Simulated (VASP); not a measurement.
# GePd (Pm-3m) in VASP: vibrations by perturbation theory with PBE

Aim: the vibrations by perturbation theory of GePd with PBE.

All numbers are computed with VASP 6.6.1; they aren't measurements. Logs are shortened: lines on timing, memory, paths and dates and some standing lists are left out, and cuts for length are marked.

## (1) The cell of the first run

It takes space group Pm-3m (No. 221, cubic). Conventional cell: a = 3.172 Å, b = 3.172 Å, c = 3.172 Å, α = 90.00°, β = 90.00°, γ = 90.00°. Within 3.6 Å of Ge (site symmetry m-3m) lie 8 Pd at 2.75 Å and 6 Ge at 3.17 Å. Pd (site symmetry m-3m) has 8 Ge at 2.75 Å and 6 Pd at 3.17 Å within 3.6 Å.

## (2) Vibrations by perturbation theory, PBE

Contents of INCAR:

```
ALGO     = Normal         # electronic algorithm
EDIFF    = 1E-8           # SCF threshold, eV
ENCUT    = 500            # plane-wave cutoff, eV
GGA      = PE             # functional
GGA_COMPAT= False        
IBRION   = 8              # ionic algorithm
ISIF     = 2              # what is computed and relaxed
ISMEAR   = -1             # smearing method
LASPH    = True           # aspherical terms in the spheres
LCHARG   = False          # write CHGCAR
LREAL    = False          # projectors in reciprocal space
LWAVE    = False          # write WAVECAR
NBANDS   = 19             # bands
NELM     = 120            # most SCF steps
NSW      = 1              # ionic steps
PREC     = Accurate       # precision mode
SIGMA    = 0.05           # smearing width, eV
```

Contents of KPOINTS:

```
k-points
0
Gamma
  8 8 8
```

Contents of POSCAR:

```
GePd
1.0
    3.1716700000      0.0000000000      0.0000000000
    0.0000000000      3.1716700000      0.0000000000
    0.0000000000      0.0000000000      3.1716700000
Ge Pd
1 1
Direct
    0.0000000000      0.0000000000      0.0000000000
    0.5000000000      0.5000000000      0.5000000000
```

Potentials or basis: VASP PAW PBE potentials, release 64 (Ge_d, Pd).

Run with:

```sh
$ cat potpaw_PBE.64/Ge_d/POTCAR potpaw_PBE.64/Pd/POTCAR > POTCAR
$ mpirun -np 1 vasp_std > vasp.out
```

OUTCAR:

```text
EDIFF = 1E-8
   ENCUT = 500
   GGA = PE
   IBRION = 8
   ISIF = 2
   ISMEAR = -1
   LASPH = True
   LREAL = False
   NELM = 120
   NSW = 1
   PREC = Accurate

 ion  position               nearest neighbor table
   1  0.000  0.000  0.000-   2 2.75   2 2.75   2 2.75   2 2.75   2 2.75   2 2.75   2 2.75   2 2.75

   2  0.500  0.500  0.500-   1 2.75   1 2.75   1 2.75   1 2.75   1 2.75   1 2.75   1 2.75   1 2.75

  LATTYP: Found a simple cubic cell.
 ALAT       =     3.1716700000

  Lattice vectors:

 A1 = (   3.1716700000,   0.0000000000,   0.0000000000)
 A2 = (   0.0000000000,   3.1716700000,   0.0000000000)
 A3 = (   0.0000000000,   0.0000000000,   3.1716700000)

Analysis of symmetry for initial positions (statically):
=====================================================================
 Subroutine PRICEL returns:
 Original cell was already a primitive cell.

 Routine SETGRP: Setting up the symmetry group for a
 simple cubic supercell.

 Subroutine GETGRP returns: Found 48 space group operations
 (whereof 48 operations were pure point group operations)
 out of a pool of 48 trial point group operations.

The static configuration has the point symmetry O_h .

Analysis of symmetry for dynamics (positions and initial velocities):
=====================================================================
 Subroutine PRICEL returns:
 Original cell was already a primitive cell.

 Routine SETGRP: Setting up the symmetry group for a
 simple cubic supercell.

 Subroutine GETGRP returns: Found 48 space group operations
 (whereof 48 operations were pure point group operations)
 out of a pool of 48 trial point group operations.

The dynamic configuration has the point symmetry O_h .

 Subroutine INISYM returns: Found 48 space group operations
 (whereof 48 operations are pure point group operations),
 and found     1 'primitive' translations

----------------------------------------------------------------------------------------

                                     Primitive cell

  volume of cell :      31.9054

  direct lattice vectors                    reciprocal lattice vectors
     3.171670000  0.000000000  0.000000000     0.315291313  0.000000000  0.000000000
     0.000000000  3.171670000  0.000000000     0.000000000  0.315291313  0.000000000
     0.000000000  0.000000000  3.171670000     0.000000000  0.000000000  0.315291313

  length of vectors
     3.171670000  3.171670000  3.171670000     0.315291313  0.315291313  0.315291313

  position of ions in fractional coordinates (direct lattice)
     0.000000000  0.000000000  0.000000000
     0.500000000  0.500000000  0.500000000

  ion indices of the primitive-cell ions
   primitive index   ion index
                 1           1
                 2           2

----------------------------------------------------------------------------------------

 KPOINTS: k-points

Automatic generation of k-mesh.
 Grid dimensions read from file:
 generate k-points for:    8    8    8

 Generating k-lattice:

  Cartesian coordinates                     Fractional coordinates (reciprocal lattice)
     0.039411414  0.000000000  0.000000000     0.125000000  0.000000000  0.000000000
     0.000000000  0.039411414  0.000000000     0.000000000  0.125000000  0.000000000
     0.000000000  0.000000000  0.039411414     0.000000000  0.000000000  0.125000000

  Length of vectors
     0.039411414  0.039411414  0.039411414

  Shift w.r.t. Gamma in fractional coordinates (k-lattice)
     0.000000000  0.000000000  0.000000000

 Subroutine IBZKPT returns following result:
 ===========================================

 Found     35 irreducible k-points:

 Following reciprocal coordinates:
            Coordinates               Weight
  0.000000  0.000000  0.000000      1.000000
  0.125000  0.000000  0.000000      6.000000
  0.250000  0.000000  0.000000      6.000000
  0.375000  0.000000  0.000000      6.000000
  0.500000  0.000000  0.000000      3.000000
  0.125000  0.125000  0.000000     12.000000
[... 16 lines left out ...]
  0.375000  0.375000  0.125000     24.000000
  0.500000  0.375000  0.125000     24.000000
 [... further k-points ...]
   k-points           NKPTS =     35   k-points in BZ     NKDIM =     35   number of bands    NBANDS=     19
   number of dos      NEDOS =    301   number of ions     NIONS =      2
   total plane-waves  NPLWV =  13824
   dimension x,y,z NGX =    24 NGY =   24 NGZ =   24
   dimension x,y,z NGXF=    48 NGYF=   48 NGZF=   48
   ions per type =               1   1
   NGX,Y,Z   is equivalent  to a cutoff of  12.58, 12.58, 12.58 a.u.
   NGXF,Y,Z  is equivalent  to a cutoff of  25.16, 25.16, 25.16 a.u.
 SYSTEM =  unknown system
   PREC   = accura    normal or accurate (medium, high low for compatibility)
   ISTART =      0    job   : 0-new  1-cont  2-samecut
   ICHARG =      2    charge: 1-file 2-atom 10-const
   ISPIN  =      1    spin polarized calculation?
   LNONCOLLINEAR =      F non collinear calculations
   LSORBIT =      F    spin-orbit coupling
   LASPH  =      T    aspherical Exc in radial PAW
   ENCUT  =  500.0 eV  36.75 Ry    6.06 a.u.   5.78  5.78  5.78*2*pi/ulx,y,z
   NELM   =    120;   NELMIN=  2; NELMDL= -5     # of ELM steps
   EDIFF  = 0.1E-07   stopping-criterion for ELM
   LREAL  =      F    real-space projection
   EDIFFG = 0.1E-06   stopping-criterion for IOM
   NSW    =      1    number of steps for IOM
   IBRION =      8    ionic relax: 0-MD 1-quasi-New 2-CG
   NFREE  =      0    steps in history (QN), initial steepest desc. (CG)
   ISIF   =      2    stress and relaxation
   ISYM   =      2    0-nonsym 1-usesym 2-fastsym
   POTIM  = 0.5000    time-step for ionic-motion
   TEBEG  =    0.0;   TEEND  =   0.0 temperature during run
   PSTRESS=    0.0 pullay stress
   NELECT =      24.0000    total number of electrons
   NUPDOWN=      -1.0000    fix difference up-down
   EMIN   =  10.00;   EMAX   =-10.00  energy-range for DOS
   EFERMI =   0.00;   METHOD = LEGACY
   ISMEAR =    -1;   SIGMA  =   0.05  broadening in eV -4-tet -1-fermi 0-gaus
   EFERMI_NEDOS =   21; number of points for ismear=-14 and -15
   IALGO  =     38    algorithm
   IMIX   =      4    mixing-type and parameters
     AMIX     =   0.40;   BMIX     =  1.00
     AMIX_MAG =   1.60;   BMIX_MAG =  1.00
  volume/ion in A,a.u.               =      15.95       107.65
  Fermi-wavevector in a.u.,A,eV,Ry     =   1.488872  2.813559 30.160561  2.216739
  Thomas-Fermi vector in A             =   2.601852
   LORBIT       =      0    0 simple, 1 ext, 2 COOP (PROOUT), +10 PAW based schemes
   GGA     = PE    functional components
   LHFCALC =     F    Hartree Fock is set to
   AEXX    =    0.0000 exact exchange contribution
   IVDW    =     0    specifies the selected vdW correction
   LEPSILON=     F    determine dielectric tensor
   LRPA    =     F    only Hartree local field effects (RPA)
 non-spin polarized calculation
  energy-cutoff  :      500.00
  volume of cell :       31.91
 maximum number of plane-waves:       840
 NGX is ok and might be reduce to    24
   NGX = 11   NGY = 11   NGZ = 11

--------------------------------------- Ionic step        1  -------------------------------------------

 number of electron      24.0000005 magnetization

 Free energy of the ion-electron system (eV)
  ---------------------------------------------------
  ext. energy  EPLUGINS =         0.00000000
  ---------------------------------------------------
  free energy    TOTEN  =       -10.24209815 eV

  energy without entropy =      -10.23637206  energy(sigma->0) =      -10.23923510

 E-fermi :   9.0534     XC(G=0): -12.4304

 val. band max:        8.9221317957   @ k =   0.5000   0.3750   0.1250
 cond. band min:       9.0600749751   @ k =   0.2500   0.2500   0.0000
 fundamental gap:      0.1379431794
 Fermi energy:         9.0534320867

 k-point     1 :       0.0000    0.0000    0.0000
  band No.  band energies     occupation
      1     -15.7393      2.00000
      2     -15.7393      2.00000
      3     -15.6880      2.00000
      4     -15.6880      2.00000
      5     -15.6880      2.00000
      6      -2.9843      2.00000
[... 505 lines left out ...]
      6       0.4736      2.00000
[... 11 lines left out ...]
     18      23.3011      0.00000
     19      23.6312      0.00000

 [... further k-points ...]

------------------------ aborting loop because EDIFF is reached ----------------------------------------

  FORCE on cell =-STRESS in cart. coord.  units (eV):
  Direction    XX          YY          ZZ          XY          YZ          ZX
  --------------------------------------------------------------------------------------
  -------------------------------------------------------------------------------------
  Total        0.0740827      0.0740827      0.0740827      0.0000000      0.0000000     -0.0000000
  in kB        3.7201770      3.7201770      3.7201770      0.0000000      0.0000000     -0.0000000
  external PRESSURE =       3.7201770 kB  Pullay stress =       0.0000000 kB

 VOLUME and BASIS-vectors are now :
 -----------------------------------------------------------------------------
  energy-cutoff  :      500.00
  volume of cell :       31.91
      direct lattice vectors                 reciprocal lattice vectors
     3.171670000  0.000000000  0.000000000     0.315291313  0.000000000  0.000000000
     0.000000000  3.171670000  0.000000000     0.000000000  0.315291313  0.000000000
     0.000000000  0.000000000  3.171670000     0.000000000  0.000000000  0.315291313

 POSITION                                       TOTAL-FORCE (eV/Angst)
 -----------------------------------------------------------------------------------
      0.00000      0.00000      0.00000         0.000000      0.000000      0.000000
      1.58584      1.58584      1.58584         0.000000      0.000000      0.000000
 -----------------------------------------------------------------------------------
    total drift:                                0.000000      0.000000     -0.000000

  FREE ENERGIE OF THE ION-ELECTRON SYSTEM (eV)
  ---------------------------------------------------
  free  energy   TOTEN  =       -10.2420981472 eV

  energy  without entropy=      -10.2363720581  energy(sigma->0) =      -10.23923510

[... ionic steps 2 to 3 ...]

--------------------------------------- Ionic step        4  -------------------------------------------

------------------------ aborting loop because EDIFF is reached ----------------------------------------

[... ionic steps 5 to 6 ...]

--------------------------------------- Ionic step        7  -------------------------------------------

 Free energy of the ion-electron system (eV)
  ---------------------------------------------------
  ---------------------------------------------------
  free energy    TOTEN  =        -0.25635995 eV

  energy without entropy =       -0.25635995

------------------------ aborting loop because EDIFF is reached ----------------------------------------

 INTERNAL STRAIN TENSOR  FOR ION    2  DIRECTION 1   (eV/Angst):
 -----------------------------------------------------------------------------
     0.02407  0.00000  0.00000
    -0.00000  0.00210  0.00000
    -0.00000  0.00000  0.00210

 INTERNAL STRAIN TENSOR FOR ION    2 for displacements in x,y,z  (eV/Angst):
          X           Y           Z          XY          YZ          ZX
  --------------------------------------------------------------------------------
  x     0.00000     0.00000     0.00000     0.00000     0.00000     0.00000
  y     0.00000     0.00000     0.00000     0.00000     0.00000     0.00000
  z     0.00000     0.00000     0.00000     0.00000     0.00000     0.00000

 SECOND DERIVATIVES (NOT SYMMETRIZED)
 ------------------------------------
               1X          1Y          1Z          2X          2Y          2Z
  1X    -1.868422    0.000000    0.000000    1.868422   -0.000000    0.000000
  1Y     0.000000   -1.868422   -0.000000   -0.000000    1.868422    0.000000
  1Z    -0.000000   -0.000000   -1.868422    0.000000    0.000000    1.868422
  2X     1.846352   -0.000000    0.000000   -1.846352    0.000000   -0.000000
  2Y     0.000000    1.846352    0.000000   -0.000000   -1.846352   -0.000000
  2Z    -0.000000    0.000000    1.846352    0.000000   -0.000000   -1.846352

 Eigenvectors and eigenvalues of the dynamical matrix
 ----------------------------------------------------

   1 f  =    3.244893 THz    20.388261 2PiTHz  108.237964 cm-1    13.419791 meV
             X         Y         Z           dx          dy          dz
      0.000000  0.000000  0.000000    -0.000000    0.756873   -0.156296
      1.585835  1.585835  1.585835     0.000000   -0.621485    0.128338
[... 21 lines left out ...]
   6 f/i=    0.009455 THz     0.059409 2PiTHz    0.315395 cm-1     0.039104 meV
             X         Y         Z           dx          dy          dz
      0.000000  0.000000  0.000000     0.000000    0.123913   -0.622383
      1.585835  1.585835  1.585835     0.000000    0.150907   -0.757966

--------------------------------------------------------------------------------------------------------

 ELASTIC MODULI CONTR FROM IONIC RELAXATION (kBar)
 Direction    XX          YY          ZZ          XY          YZ          ZX
 --------------------------------------------------------------------------------
 XX           0.0000      0.0000      0.0000      0.0000      0.0000      0.0000
 YY           0.0000      0.0000      0.0000      0.0000      0.0000      0.0000
 ZZ           0.0000      0.0000      0.0000      0.0000      0.0000      0.0000
 XY           0.0000      0.0000      0.0000      0.0000      0.0000      0.0000
 YZ           0.0000      0.0000      0.0000      0.0000      0.0000      0.0000
 ZX           0.0000      0.0000      0.0000      0.0000      0.0000      0.0000
 --------------------------------------------------------------------------------
```

Wall time 2.5 min (1 thread of Intel Xeon (Emerald Rapids), shared host); peak memory 0.24 GiB.

What came out:

| Quantity | Value |
| --- | --- |
| Highest phonon frequency at Γ | 108 cm⁻¹ |

Phonon frequencies in cm⁻¹ (negative: imaginary):
| q point | frequencies |
| --- | --- |
| (0.000, 0.000, 0.000) | 0 0 0 108 108 108 |
